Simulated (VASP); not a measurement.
VASP 6.6.1 run: LaP

INCAR

```
LCHARG = .FALSE.
IBRION = -1
ENCUT = 520
ISIF = 2
ISYM = 3
NELM = 120
ISMEAR = -1
LREAL = .FALSE.
EDIFF = 1E-7
NSW = 0
LWAVE = .FALSE.
LASPH = .TRUE.
SIGMA = 0.5
PREC = Accurate
GGA = PE
NBANDS = 15
```

KPOINTS

```
KPOINTS created by Atomic Simulation Environment
0
Gamma
8 8 8
0 0 0
```

POSCAR

```
La P
 1.0000000000000000
     0.0000000000000000    3.1622830549000001    3.0374441022999998
     3.1622830549000001    0.0000000000000000    3.0374441022999998
     3.1622830549000001    3.1622830549000001    0.0000000000000000
 La  P
   1   1
Cartesian
  0.0000000000000000  0.0000000000000000  0.0000000000000000
  3.1622830549000001  3.1622830549000001  3.0374441022999989
```

The recommended PBE PAW datasets give the neutral cell 16 valence electrons.

Command

```
mpirun -np 1 vasp_std
```

Question: How does this run end, and what does it give?

Answer: VASP stopped with an error.

OSZICAR

```
N       E                     dE             d eps       ncg     rms          rms(c)
DAV:   1     0.129842984319E+03    0.12984E+03   -0.57020E+03  1778   0.133E+03
DAV:   2    -0.442449916645E+00   -0.13029E+03   -0.11937E+03  2315   0.195E+02
DAV:   3    -0.132699097379E+02   -0.12827E+02   -0.12444E+02  2543   0.985E+01
DAV:   4    -0.139117117248E+02   -0.64180E+00   -0.63421E+00  3230   0.166E+01
DAV:   5    -0.139293386322E+02   -0.17627E-01   -0.17549E-01  2343   0.256E+00
```

Standard output (part)

```
POSCAR found type information on POSCAR LaP
 POSCAR found :  2 types and       2 ions
 LDA part: xc-table for (Slater+PW92), standard interpolation
 POSCAR, INCAR and KPOINTS ok, starting setup
 WAVECAR not read
 entering main loop
|                     _     ____    _    _    _____     _                     |
|                    | |   | |_) | | |  | | | |  __    | |                    |
|                    |_|   |  _ <  | |  | | | | |_ |   |_|                    |
|                     _    | |_) | | |__| | | |__| |    _                     |
|     internal error in CHECK_FULL_KPOINTS: KPOINTS_FULL not properly         |
|     initialised                                                             |
|     If you are not a developer, you should not encounter this problem.      |
|     Please submit a bug report.                                             |
```

The VASP run behind this (2 atoms in its input) lasted 10 s of wall time on one MPI rank of Intel Xeon 6975P-C. The host was shared, so the time is rough.
